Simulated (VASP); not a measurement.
Computed with LDA (Ceperley-Alder, Perdew-Zunger), VASP's LDA PAW potentials (set 64) (plane waves; VASP 6.6.1).

A VASP calculation is set up with these files.

KPOINTS_OPT:
```
k-points along high-symmetry lines
15
Line-mode
Reciprocal
  0.000000   0.000000   0.000000 ! GAMMA
  0.500000   0.500000   0.000000 ! S

  0.000000   0.000000   0.000000 ! GAMMA
  0.000000   0.000000   0.500000 ! Z

  0.000000   0.000000   0.000000 ! GAMMA
  0.500000   0.000000   0.000000 ! X

  0.000000   0.000000   0.000000 ! GAMMA
  0.000000   0.500000   0.000000 ! Y

  0.000000   0.000000   0.000000 ! GAMMA
  0.500000   0.000000   0.500000 ! U

  0.000000   0.000000   0.000000 ! GAMMA
  0.000000   0.500000   0.500000 ! T

  0.500000   0.500000   0.000000 ! S
  0.500000   0.500000   0.500000 ! R

  0.000000   0.000000   0.500000 ! Z
  0.500000   0.500000   0.500000 ! R
```

**INCAR**
```
ALGO = Normal   ! blocked Davidson
LASPH = .TRUE.   ! aspherical one-centre terms
EDIFF = 1E-6   ! SCF stop (eV)
LORBIT = 11
ENCUT = 400
SYSTEM = ZnSe
LWAVE = .TRUE.
SIGMA = 0.05
LREAL = .FALSE.   ! projection in real space or not
ISMEAR = 0   ! Gaussian
LMAXMIX = 4   ! l cut-off of mixed one-centre charges
NELM = 100   ! most electronic steps
LCHARG = .FALSE.
PREC = Accurate
ISIF = 2   ! forces and stress, cell fixed
```

**POSCAR**
```
ZnSe
5.7287070
  0.9999999365   0.0000000000   0.0000000000
  0.0000000000   0.7089548131   0.0000000000
  0.0000000000   0.0000000000   0.6747941653
Zn Se
2 2
Direct
  0.9959973060   0.0000000000   0.0000000000
  0.4959973060   0.5000000000   0.5000000000
  0.2540026940   0.0000000000   0.5000000000
  0.7540026940   0.5000000000   0.0000000000
```

KPOINTS:
```
kpoints
0
Gamma
4 6 6
0 0 0
```

POTCAR, in this order: Zn Se (LDA.64 set). Program: vasp_std.

Output of the run:

**OSZICAR**
```
       N       E                     dE             d eps       ncg     rms          rms(c)
DAV:   1     0.198145199048E+03    0.19815E+03   -0.15023E+04  2112   0.157E+03
DAV:   2     0.147959720879E+01   -0.19667E+03   -0.19212E+03  2256   0.323E+02
DAV:   3    -0.150249662494E+02   -0.16505E+02   -0.16424E+02  2532   0.996E+01
DAV:   4    -0.153006808564E+02   -0.27571E+00   -0.27553E+00  2400   0.132E+01
DAV:   5    -0.153031404724E+02   -0.24596E-02   -0.24595E-02  2516   0.118E+00    0.722E+00
DAV:   6    -0.147135883484E+02    0.58955E+00   -0.15552E+00  2864   0.358E+01    0.542E+00
DAV:   7    -0.146911230521E+02    0.22465E-01   -0.95822E-01  2250   0.628E+00    0.200E+00
DAV:   8    -0.146823777541E+02    0.87453E-02   -0.28091E-02  2642   0.229E+00    0.624E-01
DAV:   9    -0.146810016139E+02    0.13761E-02   -0.67480E-03  2882   0.144E+00    0.108E-01
DAV:  10    -0.146810112474E+02   -0.96335E-05   -0.33800E-04  2402   0.283E-01    0.631E-02
DAV:  11    -0.146810268529E+02   -0.15606E-04   -0.79016E-05  3032   0.971E-02    0.947E-03
DAV:  12    -0.146810249533E+02    0.18997E-05   -0.21143E-05  2802   0.931E-02    0.349E-03
DAV:  13    -0.146810251068E+02   -0.15350E-06   -0.17699E-06  1584   0.168E-02
   1 F= -.14681025E+02 E0= -.14681025E+02  d E =-.601001E-15
       N       E                     dE             ncg
       N       E                     dE             ncg
       N       E                     dE             ncg
```

### OUTCAR
```
------------------------ aborting loop because EDIFF is reached ----------------------------------------
  FORCE on cell =-STRESS in cart. coord.  units (eV):
  Direction    XX          YY          ZZ          XY          YZ          ZX
  --------------------------------------------------------------------------------------
  Total       -1.8621741     -2.4608710     -0.1314034      0.0000000      0.0000000      0.0000000
  in kB      -33.1719649    -43.8368918     -2.3407634      0.0000000      0.0000000      0.0000000
  external PRESSURE =     -26.4498734 kB  Pullay stress =       0.0000000 kB
  volume of cell :       89.94
      direct lattice vectors                 reciprocal lattice vectors
     5.728706636  0.000000000  0.000000000     0.174559471  0.000000000  0.000000000
     0.000000000  4.061394401  0.000000000     0.000000000  0.246220855  0.000000000
     0.000000000  0.000000000  3.865698058     0.000000000  0.000000000  0.258685491
  FREE ENERGIE OF THE ION-ELECTRON SYSTEM (eV)
  ---------------------------------------------------
  free  energy   TOTEN  =       -14.6810251068 eV

  energy  without entropy=      -14.6810251068  energy(sigma->0) =      -14.68102511

 total charge

# of ion       s       p       d       tot
------------------------------------------
    1        0.548   0.462   9.784  10.794
    2        0.548   0.462   9.784  10.794
    3        1.442   2.417   0.031   3.890
    4        1.442   2.417   0.031   3.890
--------------------------------------------------
tot          3.980   5.758  19.630  29.369
```
(Selected blocks of OUTCAR.)

The compound is ZnSe in the zinc blende structure. This is a periodic bulk cell without vacuum, strained as a (110) film would be: about +3 % along both in-plane axes (a and b) against the lattice relaxed in LDA, which is shorter than the measured one, with c along the film's normal.
